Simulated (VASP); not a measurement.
# Cl in VASP: further runs, part 2 of 3

VASP 6.6.1. The steps go on from the part before.

## Step 3: Single point, PBE+D3(BJ)

Contents of INCAR:

```
ALGO = Normal
EDIFF = 1E-6
ENCUT = 520
GGA = PE
ISIF = 2
ISMEAR = -1
IVDW = 12
LASPH = True
LCHARG = False
LREAL = False
LWAVE = False
NBANDS = 54
NELM = 100
PREC = Accurate
SIGMA = 0.02
```

Contents of KPOINTS:

```
k-points
0
Gamma
  1 1 1
```

Contents of POSCAR:

```
Cl
1.0
    7.3986360000      0.0000000000      0.0000000000
    0.0000000000      7.3986360000      0.0000000000
    0.0000000000      0.0000000000      7.3986360000
Cl
12
Direct
    0.3644590706      0.4174012615      0.9085323295
    0.3475775805      0.7312023459      0.8958813489
    1.0007790625      0.0600110615     -0.0724998500
    0.9936155800      0.0627412945      0.2199053988
    1.0032660074      1.0726436603      0.5484794765
    0.9799238670      0.7648571980      0.5404509696
    0.3516594140      0.4238078478      0.5543319066
    0.3414683463      0.4325662190      0.2494784174
    0.3665810833      1.0279462323      0.9186017531
    0.6722590488      1.0392050643      0.9348750229
    0.9953050806      0.4200368825      0.5530208541
    0.6907624595      0.4192124062      0.5736733095
```

Potentials or basis: VASP PAW PBE potentials, release 64 (Cl).

Run with:

```
> cat potpaw_PBE.64/Cl/POTCAR > POTCAR
> mpirun -np 1 vasp_gam > vasp.out
```

OUTCAR:

```text
EDIFF = 1E-6
   ENCUT = 520
   GGA = PE
   ISIF = 2
   ISMEAR = -1
   IVDW = 12
   LASPH = True
   LREAL = False
   NELM = 100
   PREC = Accurate
 IVDW          = 12

 ion  position               nearest neighbor table
   1  0.364  0.417  0.909-   2 2.33   8 2.53   7 2.62
   2  0.348  0.731  0.896-   9 2.21   1 2.33
   3  0.001  0.060  0.928-   4 2.16  10 2.44
   4  0.994  0.063  0.220-   3 2.16   5 2.43
   5  0.003  0.073  0.548-   6 2.28   4 2.43  11 2.57
   6  0.980  0.765  0.540-   5 2.28  11 2.56
   7  0.352  0.424  0.554-   8 2.26  12 2.51   1 2.62  11 2.64
   8  0.341  0.433  0.249-   7 2.26   1 2.53
   9  0.367  0.028  0.919-   2 2.21  10 2.27
  10  0.672  0.039  0.935-   9 2.27   3 2.44
  11  0.995  0.420  0.553-  12 2.26   6 2.56   5 2.57   7 2.64
  12  0.691  0.419  0.574-  11 2.26   7 2.51

  LATTYP: Found a simple cubic cell.
 ALAT       =     7.3986360000

  Lattice vectors:

 A1 = (   7.3986360000,   0.0000000000,   0.0000000000)
 A2 = (   0.0000000000,   7.3986360000,   0.0000000000)
 A3 = (   0.0000000000,   0.0000000000,   7.3986360000)

Analysis of symmetry for initial positions (statically):
=====================================================================
 Subroutine PRICEL returns:
 Original cell was already a primitive cell.

 Routine SETGRP: Setting up the symmetry group for a
 simple cubic supercell.

 Subroutine GETGRP returns: Found  1 space group operations
 (whereof  1 operations were pure point group operations)
 out of a pool of 48 trial point group operations.

The static configuration has the point symmetry C_1 .

Analysis of symmetry for dynamics (positions and initial velocities):
[... 133 lines left out ...]
   LHFCALC =     F    Hartree Fock is set to
   AEXX    =    0.0000 exact exchange contribution
   IVDW    =    12    specifies the selected vdW correction
   LEPSILON=     F    determine dielectric tensor
   LRPA    =     F    only Hartree local field effects (RPA)
 non-spin polarized calculation
  energy-cutoff  :      520.00
  volume of cell :      405.00
 maximum number of plane-waves:      5510
 NGX is ok and might be reduce to    54
   NGX = 27   NGY = 27   NGZ = 27

 number of electron      83.9999997 magnetization

 Free energy of the ion-electron system (eV)
  ---------------------------------------------------
  ext. energy  EPLUGINS =         0.00000000
  ---------------------------------------------------
  free energy    TOTEN  =       -26.78806411 eV

  energy without entropy =      -26.78806411  energy(sigma->0) =      -26.78806411

 E-fermi :  -1.2178     XC(G=0):  -6.8111

 val. band max:       -1.7447994293   @ k =   0.0000   0.0000   0.0000
 cond. band min:       1.1151250789   @ k =   0.0000   0.0000   0.0000
 fundamental gap:      2.8599245082
 Fermi energy:        -1.2178265069

 k-point     1 :       0.0000    0.0000    0.0000
  band No.  band energies     occupation
      1     -18.3608      2.00000
      2     -17.8481      2.00000
      3     -17.7068      2.00000
      4     -17.0406      2.00000
      5     -16.5977      2.00000
      6     -16.1147      2.00000
[... 46 lines left out ...]
     53       7.6760      0.00000
     54       7.8494      0.00000

------------------------ aborting loop because EDIFF is reached ----------------------------------------

 Edisp (eV)   -1.55162

 E8    (eV) :    -0.5183

  FORCE on cell =-STRESS in cart. coord.  units (eV):
  Direction    XX          YY          ZZ          XY          YZ          ZX
  --------------------------------------------------------------------------------------
  -------------------------------------------------------------------------------------
  Total      -8.63381    -7.05094    -7.24648     0.65762    -0.13057     0.07495
  in kB     -34.15531   -27.89348   -28.66702     2.60156    -0.51654     0.29650
  external pressure =      -30.24 kB  Pullay stress =        0.00 kB

 VOLUME and BASIS-vectors are now :
 -----------------------------------------------------------------------------
  energy-cutoff  :      520.00
  volume of cell :      405.00
      direct lattice vectors                 reciprocal lattice vectors
     7.398636000  0.000000000  0.000000000     0.135160048  0.000000000  0.000000000
     0.000000000  7.398636000  0.000000000     0.000000000  0.135160048  0.000000000
     0.000000000  0.000000000  7.398636000     0.000000000  0.000000000  0.135160048

 POSITION                                       TOTAL-FORCE (eV/Angst)
 -----------------------------------------------------------------------------------
      2.69650      3.08820      6.72190        -0.631826     -0.456453      0.240133
      2.57160      5.40990      6.62830         0.245612     -0.589103      0.305859
      0.00576      0.44400      6.86224        -0.077266     -0.239163     -0.917190
      7.35140      0.46420      1.62700         0.450176      0.293191      0.678150
      0.02416      0.53746      4.05800        -0.427720     -0.384939      0.346670
      7.25010      5.65890      3.99860         0.507344     -0.341456      0.346462
      2.60180      3.13560      4.10130         0.159098     -0.100437      0.304702
      2.52640      3.20040      1.84580         0.479646     -0.254369     -0.534293
      2.71220      0.20676      6.79640        -0.396897      1.535877     -0.023525
      4.97380      0.29006      6.91680         0.119545      0.135500     -0.525645
      7.36390      3.10770      4.09160         0.003455      0.483841      0.225149
      5.11070      3.10160      4.24440        -0.431168     -0.082489     -0.446472
 -----------------------------------------------------------------------------------
    total drift:                                0.000766     -0.000302     -0.000523

  FREE ENERGIE OF THE ION-ELECTRON SYSTEM (eV)
  ---------------------------------------------------
  free  energy   TOTEN  =       -28.3396801530 eV

  energy  without entropy=      -28.3396801530  energy(sigma->0) =      -28.33968015
```

It took 46 s on 1 thread of Intel Xeon Platinum 8488C (Sapphire Rapids), shared host; peak memory 0.38 GiB.

Results:

- Free energy: -28.3397 eV
- Pressure: -3.0 GPa
- Largest force: 1.587 eV/Å
- Band gap on the k mesh: 2.86 eV, direct
- Dispersion energy per atom: -0.129 eV

Forces on the atoms (eV/Å):
```
Cl  -0.632 -0.456  0.240
Cl   0.246 -0.589  0.306
Cl  -0.077 -0.239 -0.917
Cl   0.450  0.293  0.678
Cl  -0.428 -0.385  0.347
Cl   0.507 -0.341  0.346
Cl   0.159 -0.100  0.305
Cl   0.480 -0.254 -0.534
Cl  -0.397  1.536 -0.024
Cl   0.120  0.136 -0.526
Cl   0.003  0.484  0.225
Cl  -0.431 -0.082 -0.446
```

[end of part 2 of 3]
